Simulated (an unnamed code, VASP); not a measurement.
**Lu (Lu strained to the junction's net) in two plane-wave programs**

Wanted: the spread between two codes on one cell, functional and k mesh. The structure shown is the end of the unnamed-code relaxation below.

Method: plane waves, with VASP 6.6.1 beside it; single point at PBE, in the unnamed code.

## Step 1: Set-up

The structure is hexagonal, space group P6_3/mmc (No. 194). Conventional cell: a = 3.520 Å, b = 3.520 Å, c = 5.470 Å, α = 90.00°, β = 90.00°, γ = 120.00°. Lu has 12 Lu at 3.41 to 3.52 Å nearest.

## Step 2: unnamed code: relaxation, PBE

The unnamed code runs on its default PAW (the set named soft_2) files.

This run makes the geometry at which the two programs are then compared.

File input.yaml:

```yaml
crystal:
  lattice:
    - [3.52, 0.0, 0.0]
    - [-1.76, 3.0484094213, 0.0]
    - [0.0, 0.0, 5.47]
  atoms:
    - { symbol: Lu, position: [0.0, 0.0, 0.0] }
    - { symbol: Lu, position: [0.3333333333, 0.6666666667, 0.5] }
kpoints:
  mp_grid: { grid: [12, 12, 6] }
scf:
  occupations: { method: fermi_dirac, width: 0.1 }
  max_iter: 150
hamiltonian:
  xc: pbe
relax:
  f_tol: 0.01
  max_steps: 40
  cell: { fix: [a, b, angles] }
```

Started as:

```sh
dft run input.yaml --threads 4 --pin off --max-ram 10240MiB --backend cpu --events-out ev --progress --plain --runs-dir out
```

Numbers of over 12 decimals in the logs are rounded to 6 here.

The log of the run:

```text
band count auto-derived: 31 (N_el = 50.0; filled up to band 25; 30 by the electrons, moments and atoms)
Engine: dft, aarch64-unknown-linux-gnu
Pseudopotentials: kind: paw
Pseudopotential: Lu, paw, valence charge 25, recommended cutoff 420 eV (normal), Lu.paw
Functional definition: PBE
  parameter kappa = 0.804
  parameter beta = 0.066725
  exchange = pbe_x(kappa = kappa, mu = beta*pi^2/3)
  correlation = pbe_c(beta = beta)
Crystal: 2 atoms, lattice volume = 58.695 Å³
Basis set: ecut = 420 eV, 1105 PW (Γ), exchange–correlation on 48×48×80 points (8 copies of the dense FFT grid, shifted against one another)
Bands: 31, of which v1, the nominal top of the filled ones, is band 25 counted from 1 (24 counted from 0)
Symmetry: 24 space group operations
Space group: P63/mmc (ITA 194), of the structure as read, at distance tolerance 3.9e-5 Å
k-points: 76 of 864
Non-local potential: Lu, projectors of the file, l = 0: 3, l = 1: 2, l = 2: 2, l = 3: 3
PAW form: soft (Blöchl's): semilocal exchange-correlation on the pseudo side does not see the compensation charge
PAW one-centre angular grid: Lu, 590 points (default); XC on 64 Gauss nodes
Initial density: superposition of atomic densities (neutral atoms: chi_scale 0, normalization atom), corrected by the library's trained network
Initial wavefunctions: pseudopotential atomic-orbital guess
Functional: x = pbe(κ = 0.804, μ = 0.219515), c = pbe(β = 0.066725)
SCF iter   1: F=—  HF=-29464.913056 eV  |F-HF|=—  |Δ(HF+E_count)|=         —  Δρ=1.85e-3  dr2=1.29e-3  ethr=1.77e-3  ⟨swp⟩=5.2  Hψ=9981  notcnv=0
preconditioner: auto → Kerker (q_TF=auto, 2.656 Å⁻¹)  [metal: Δε(μ)=0.008 eV  Ē_g=12.678 eV  σ=0.100 eV  W_gap=0.02  n_scr=22 (ndim 8)  ℏωp=32.9 eV  f_vac=0.000  D(μ)=3.35/eV (n_scr^D=34)]
SCF iter   2: F=—  HF=-29464.907417 eV  |F-HF|=—  |Δ(HF+E_count)|=   5.64e-3  Δρ=1.93e-3  dr2=1.71e-3  ethr=2.57e-6  ⟨swp⟩=3.6  Hψ=7208  notcnv=0
SCF iter   3: F=—  HF=-29464.905458 eV  |F-HF|=—  |Δ(HF+E_count)|=   1.96e-3  Δρ=9.54e-4  dr2=4.62e-4  ethr=2.57e-6  ⟨swp⟩=3.2  Hψ=5415  notcnv=0
SCF iter   4: F=—  HF=-29464.905355 eV  |F-HF|=—  |Δ(HF+E_count)|=   1.03e-4  Δρ=3.94e-4  dr2=8.25e-5  ethr=9.23e-7  ⟨swp⟩=2.1  Hψ=4484  notcnv=0
SCF iter   5: F=—  HF=-29464.905359 eV  |F-HF|=—  |Δ(HF+E_count)|=   4.17e-6  Δρ=7.58e-5  dr2=2.93e-6  ethr=1.65e-7  ⟨swp⟩=2.0  Hψ=3926  notcnv=0
SCF iter   6: F=—  HF=-29464.905360 eV  |F-HF|=—  |Δ(HF+E_count)|=   1.62e-6  Δρ=1.42e-5  dr2=7.09e-8  ethr=2.00e-10  ⟨swp⟩=6.0  Hψ=16400  notcnv=0
SCF iter   7: F=—  HF=-29464.905360 eV  |F-HF|=—  |Δ(HF+E_count)|=   8.95e-7  Δρ=5.18e-6  dr2=7.47e-9  ethr=1.42e-10  ⟨swp⟩=6.7  Hψ=12466  notcnv=0
SCF iter   8: F=—  HF=-29464.905359 eV  |F-HF|=—  |Δ(HF+E_count)|=   2.34e-7  Δρ=3.53e-6  dr2=1.97e-9  ethr=1.49e-11  ⟨swp⟩=6.0  Hψ=11305  notcnv=0
SCF iter   9: F=-29464.905359 eV  HF=-29464.905359 eV  |F-HF|=1.71e-9  |Δ(HF+E_count)|=   3.44e-8  Δρ=4.49e-7  dr2=4.78e-11  ethr=3.94e-12  ⟨swp⟩=5.8  Hψ=10708  notcnv=0
SCF 1 converged in 9 iterations: F = -29464.905359 eV  dr2 = 4.78e-11
  greatest PAW one-centre occupation: 0.998 electrons in one spin orbital (limit 2), on the Lu atom at site 1 (counted from 0), in its partial waves of l = 0
relax step   1: F+E_penalty+E_count = -29464.90535924 eV  Δ(F+E_penalty+E_count) = +0.000e0 eV  max|allowed force component| = 1.388e-17 eV/Å  Δτ_max = 0.0000 Å  P = -0.269 GPa  Ω = 58.695 Å³  fix = [a, b, alpha, beta, gamma]  reactions: a -0.422, b -0.422 GPa  (9 SCF iters, dr2 threshold 1.00e-7 eV, accepted)
Initial density: handed on by an earlier stage of this run
Initial wavefunctions: pseudopotential atomic-orbital guess (no wavefunctions were taken with the density)
iter 1 solved again at ethr=4.04e-8 eV; its pass at ethr=3.10e-3 eV (dr2=2.02e-5 eV) is discarded
SCF iter   1: F=—  HF=-29464.905358 eV  |F-HF|=—  |Δ(HF+E_count)|=         —  Δρ=9.29e-7  dr2=8.66e-11  ethr=4.04e-8  ⟨swp⟩=6.4  Hψ=22016  notcnv=0
eigensolver tolerance schedule: the retry pair's looser diagonalisation over-reported the residual by 233305.19 of it (diagonalisation noise at an unbounded share of the residual, at the tolerance the schedule requests for it); recorded, not acted on — ethr = c·dr2/N_el stays at c = 1.0e-1
preconditioner: auto → Kerker (q_TF=auto, 2.656 Å⁻¹)  [metal: Δε(μ)=0.007 eV  Ē_g=12.707 eV  σ=0.100 eV  W_gap=0.02  n_scr=22 (ndim 8)  ℏωp=32.9 eV  f_vac=0.000  D(μ)=3.35/eV (n_scr^D=34)]
SCF iter   2: F=—  HF=-29464.905359 eV  |F-HF|=—  |Δ(HF+E_count)|=   1.66e-6  Δρ=1.22e-6  dr2=5.98e-10  ethr=1.00e-12  ⟨swp⟩=5.3  Hψ=9690  notcnv=0
SCF iter   3: F=—  HF=-29464.905359 eV  |F-HF|=—  |Δ(HF+E_count)|=  5.68e-10  Δρ=4.62e-7  dr2=8.23e-11  ethr=1.00e-12  ⟨swp⟩=3.3  Hψ=5467  notcnv=0
SCF iter   4: F=-29464.905359 eV  HF=-29464.905359 eV  |F-HF|=3.64e-12  |Δ(HF+E_count)|=  2.18e-11  Δρ=1.20e-7  dr2=8.79e-12  ethr=1.00e-12  ⟨swp⟩=7.6  Hψ=16773  notcnv=0
SCF 2 converged in 4 iterations: F = -29464.905359 eV  dr2 = 8.79e-12
relax step   2: F+E_penalty+E_count = -29464.90535924 eV  Δ(F+E_penalty+E_count) = -1.142e-9 eV  max|allowed force component| = 1.388e-17 eV/Å  Δτ_max = 0.0000 Å  P = -0.269 GPa  Ω = 58.695 Å³  fix = [a, b, alpha, beta, gamma]  reactions: a -0.422, b -0.422 GPa  stress off target by 3.58e-2 GPa on what of the cell is left free  SCF on the basis re-selected at this cell (its energy is not comparable with the rows above)  (4 SCF iters)
basis re-selected at this cell: Δ(F+E_penalty+E_count) = -1.142e-9 eV, ΔP = -0.000 GPa vs the last step (what re-selecting the basis moved, of the pressure what is left beyond the Pulay correction that the steps carried, after the strain that the cell walked since its last selection, with what the two solves' SCF thresholds leave and, on support functions, any second-order correction that the steps lacked; it is no m [...]
SCF converged after 4 iterations
Free energy (F): -29464.905359 eV
Harris-Foulkes:  -29464.905359 eV  (|F-HF|=3.64e-12)
Internal energy: -29464.797354 eV  (E = F + TS)
E sigma→0 (E₀):  -29464.851357 eV
Entropy (-TS):   -0.108005 eV (-54.003 meV/atom)
Fermi energy:    13.590633 eV
--- Per-component energies (eV) ---
  E_band       = -14.282474
  E_kinetic    = 835.315503
  E_local      = -13498.852987  (includes V_loc(G=0)·N_el)
  E_nonlocal   = 1153.225998
  E_hartree    = 5653.309344
  E_xc         = -435.305364
  E_vxc        = -515.137793  (∫ρ·V_xc dr)
  E_paw        = -14748.609880  (= ΣΔE_a)
  E_vpaw       = 704.547736  (= ΣTr[D̂ρ^β])
  E_aug_tail   = 0.000068  (compensation charges beyond the density's cutoff)
  E_ewald      = -8423.880037
  E_smearing   = -0.108005  (= −TS)
  E_closure    = -0.000000  (closes the sum)
  Σ components = -29464.905359   (vs F -29464.905359, Δ=0.00e0)
--- Forces (eV/Å), atoms counted from 1 ---
  atom   1  Lu     0.00000000    -0.00000000     0.00000000
  atom   2  Lu     0.00000000     0.00000000     0.00000000
  max |Σ_I F_I| component: 9.25e-18 eV/Å
--- Stress (GPa, compression-positive) ---
       -0.421980       0.000000       0.000000
       -0.000000      -0.421980       0.000000
        0.000000       0.000000       0.035840
  P = ⅓ Tr σ = -0.2694 GPa (-2.694 kbar)
--- Relaxed structure (1 steps of the walk, 1 accepted, 1 SCFs on fresh bases) ---
  F+E_penalty+E_count = -29464.90535924 eV   max|allowed force component| = 1.388e-17 eV/Å   (the final SCF, on the basis selected at the relaxed cell)
  cell:  # Å, volume = 58.6953 Å³
    - [3.520000, 0.0, 0.0]
    - [-1.760000, 3.048409, 0.0]
    - [0.0, 0.0, 5.47]
  atoms:
    - { symbol: Lu, position: [9.25185853962003e-18, -5.08852219630634e-17, 0.0] }
    - { symbol: Lu, position: [0.333333, 0.666667, 0.500000] }
```

Wall time 4.3 s (4 threads of Arm Neoverse V2, shared host); peak memory 0.42 GiB.

Reading the cycles: dr2 is the Hartree energy of the density residual (eV), the measure of convergence; HF is the Harris–Foulkes estimate of the energy, which meets the free energy F at convergence.

## Step 3: VASP: single point, PBE

The same cell, functional, mesh and smearing now go to VASP, with its own data sets and cutoff.

Lines of VASP's logs that name or quote its potential files are left out.

File INCAR:

```
SYSTEM = Lu
PREC = Accurate
ENCUT = 400
EDIFF = 1E-06
NELM = 100
ISMEAR = -1
SIGMA = 0.1
LREAL = .FALSE.
ALGO = Normal
GGA = PE
NBANDS = 15
LORBIT = 11
LWAVE = .FALSE.
LCHARG = .FALSE.
KPAR = 4
ISIF = 2
```

File POSCAR:

```
Lu
1.0
    3.5200000000      0.0000000000      0.0000000000
   -1.7600000000      3.0484094213      0.0000000000
    0.0000000000      0.0000000000      5.4700000000
Lu
2
Direct
    0.0000000000      0.0000000000      0.0000000000
    0.3333333333      0.6666666667      0.5000000000
```

File KPOINTS:

```
Automatic mesh
0
Gamma
12 12 6
0 0 0
```

The projector-augmented-wave data sets are Lu_3 (PBE family, release 64).

Started as:

```sh
mpirun -np 4 vasp_std
```

The log of the run:

```text
[banner, memory and clock lines left out]
running    4 mpi-ranks, on    1 nodes
 distrk:  each k-point on    1 cores,    4 groups
 distr:  one band on    1 cores,    1 groups

 POSCAR found type information on POSCAR Lu
 POSCAR found :  1 types and       2 ions
 LDA part: xc-table for (Slater+PW92), standard interpolation
 POSCAR, INCAR and KPOINTS ok, starting setup
 FFT: planning ... GRIDC
 FFT: planning ... GRID_SOFT
 FFT: planning ... GRID
 WAVECAR not read
 entering main loop
       N       E                     dE             d eps       ncg     rms          rms(c)
DAV:   1     0.405163483885E+02    0.40516E+02   -0.78237E+03  4301   0.115E+03
DAV:   2    -0.725364206988E+01   -0.47770E+02   -0.46134E+02  3979   0.620E+02
DAV:   3    -0.888612448360E+01   -0.16325E+01   -0.16177E+01  2998   0.545E+01
DAV:   4    -0.896548471652E+01   -0.79360E-01   -0.78182E-01  4055   0.806E+00
DAV:   5    -0.896757549466E+01   -0.20908E-02   -0.20904E-02  3054   0.271E+00    0.254E+01
DAV:   6    -0.895596100557E+01    0.11614E-01   -0.33704E-02  3944   0.370E+00    0.151E+01
DAV:   7    -0.896319349436E+01   -0.72325E-02   -0.63674E-02  3893   0.490E+00    0.367E-01
DAV:   8    -0.896305043488E+01    0.14306E-03   -0.42696E-03  3891   0.728E-01    0.974E-02
DAV:   9    -0.896305859001E+01   -0.81551E-05   -0.20262E-04  3674   0.187E-01    0.269E-02
DAV:  10    -0.896305401197E+01    0.45780E-05   -0.20792E-05  3791   0.610E-02    0.276E-02
DAV:  11    -0.896305439115E+01   -0.37918E-06   -0.66500E-07  2050   0.145E-02
   1 F= -.89630544E+01 E0= -.89088041E+01  d E =-.108501E+00
```

OUTCAR, selected parts (step 3):

```text
ion  position               nearest neighbor table
   1  0.000  0.000  0.000-   2 3.41   2 3.41   2 3.41   2 3.41   2 3.41   2 3.41
   2  0.333  0.667  0.500-   1 3.41   1 3.41   1 3.41   1 3.41   1 3.41   1 3.41

  LATTYP: Found a hexagonal cell.
 ALAT       =     3.5200000000
 C/A-ratio  =     1.5539772727

 Subroutine GETGRP returns: Found 24 space group operations
 (whereof 12 operations were pure point group operations)

The static configuration has the point symmetry D_3h.
 The point group associated with its full space group is D_6h.

 Found     76 irreducible k-points:

   k-points           NKPTS =     76   k-points in BZ     NKDIM =     76   number of bands    NBANDS=     15

   dimension x,y,z NGX =    24 NGY =   24 NGZ =   36
   dimension x,y,z NGXF=    48 NGYF=   48 NGZF=   72

   ENCUT  =  400.0 eV  29.40 Ry    5.42 a.u.   5.74  5.74  8.92*2*pi/ulx,y,z

   NELECT =      18.0000    total number of electrons

 k-points in reciprocal lattice and weights: Automatic mesh
   0.00000000  0.00000000  0.00000000       0.001
   0.08333333  0.00000000  0.00000000       0.007
   0.16666667  0.00000000  0.00000000       0.007
   0.25000000  0.00000000  0.00000000       0.007
   0.33333333  0.00000000  0.00000000       0.007
   0.41666667  0.00000000  0.00000000       0.007
   0.50000000  0.00000000  0.00000000       0.003
   0.08333333  0.08333333  0.00000000       0.007
   0.16666667  0.08333333  0.00000000       0.014
[...]
0.33333333  0.25000000  0.50000000       0.014
   0.33333333  0.33333333  0.50000000       0.002

 average (electrostatic) potential at core
       1 -32.7017       2 -32.7017

 E-fermi :   2.7878

 k-point     1 :       0.0000    0.0000    0.0000
  band No.  band energies     occupation
    ...
      4     -23.7466      2.00000
      5     -23.7466      2.00000
      6     -23.7141      2.00000
      7      -3.2376      2.00000
      8       0.4200      2.00000
      9       3.4972      0.00166
     10       4.9813      0.00000
     11       4.9813      0.00000
     12       5.4564      0.00000
     13       5.7292      0.00000
    ...

 k-point     2 :       0.0833    0.0000    0.0000
  band No.  band energies     occupation
    ...
      4     -23.7691      2.00000
      5     -23.7494      2.00000
      6     -23.7196      2.00000
      7      -3.0736      2.00000
      8       0.5853      2.00000
      9       3.3739      0.00568
     10       4.5617      0.00000
     11       5.1360      0.00000
     12       5.4992      0.00000
     13       5.7637      0.00000
    ...

 k-point     3 :       0.1667    0.0000    0.0000
  band No.  band energies     occupation
    ...
      4     -23.8292      2.00000
      5     -23.7573      2.00000
      6     -23.7362      2.00000
      7      -2.5990      2.00000
      8       1.0400      2.00000
      9       3.0583      0.12530
     10       3.8959      0.00003
     11       4.9968      0.00000
     12       5.4953      0.00000
     13       5.5933      0.00000
    ...

  Total        0.0417055      0.0417055      0.1932547      0.0000000      0.0000000      0.0000000
  in kB        1.1384145      1.1384145      5.2751817      0.0000000      0.0000000      0.0000000
  external PRESSURE =       2.5173369 kB  Pullay stress =       0.0000000 kB

  energy-cutoff  :      400.00
  volume of cell :       58.70
      direct lattice vectors                 reciprocal lattice vectors
     3.520000000  0.000000000  0.000000000     0.284090909  0.164019963  0.000000000
    -1.760000000  3.048409421  0.000000000     0.000000000  0.328039926  0.000000000
     0.000000000  0.000000000  5.470000000     0.000000000  0.000000000  0.182815356

 POSITION                                       TOTAL-FORCE (eV/Angst)
 -----------------------------------------------------------------------------------
      0.00000      0.00000      0.00000        -0.000000      0.000000      0.000000
     -0.00000      2.03227      2.73500         0.000000     -0.000000      0.000000
 -----------------------------------------------------------------------------------
    total drift:                                0.000000     -0.000000     -0.000000

  FREE ENERGIE OF THE ION-ELECTRON SYSTEM (eV)
  ---------------------------------------------------
  free  energy   TOTEN  =        -8.9630543911 eV

  energy  without entropy=       -8.8545537517  energy(sigma->0) =       -8.90880407

 total charge
# of ion       s       p       d       tot
------------------------------------------
    1        0.498   6.425   0.908   7.831
    2        0.498   6.425   0.908   7.831
--------------------------------------------------
tot          0.996  12.851   1.815  15.662

[... 3 further parts left out ...]
```

The data set Lu_3 holds the 4f electrons frozen in the core, so no f bands or f moments appear.

## Step 4: Side by side

Known differences besides the potentials themselves: the data sets hold 50 valence electrons in the unnamed code (default PAW (the set named soft_2) files) and 18 in VASP; the cutoff is 420 eV in the unnamed code and 400 eV in VASP; VASP leaves aspherical gradient terms in its spheres out (LASPH is not set), the unnamed code keeps them; the unnamed code's pressure holds a Pulay correction, VASP's none. Total energies have different zeros and are not compared.

Both answers:

```csv
quantity,unnamed code,VASP,difference
pressure (GPa),-0.27,0.25,-0.52
```

## Step 5: Further runs

Further runs change the set-up of one program: the unnamed code's method, potentials or start, or VASP's data sets, cutoff or form of LDA. The table gives the unnamed code less VASP for each quantity, since a change that brings one quantity closer may part another.

```csv
run,pressure (GPa)
as above,-0.52
VASP with the data sets Lu and a cutoff of 520 eV,-0.36
```

## Step 6: What came out

| Quantity | Value |
| --- | --- |
| difference in pressure (single point, PBE) | -0.52 GPa |

The difference in pressure is -0.52 GPa (single point, PBE), within the 1 GPa picked in this series as the mark of a large difference. Single point, PBE, VASP with the data sets Lu and a cutoff of 520 eV: the difference in pressure goes from -0.52 to -0.36 GPa. Such differences can come from data sets, numerical settings and the points named under the comparisons, not from the functional's error against experiment.

[Lines on the potential files, build, host, timing and source positions are cut from VASP's logs without a mark.]

[Logs are printed without paths, hosts, clocks, repeated set-up lines and the standing remarks that a program may print on its own settings, such as how far it seeks lower states.]

[Hosts, paths, dates, database ids (printed as entryN), source tags and the programs' standing remarks are cut or masked in the printed files.]
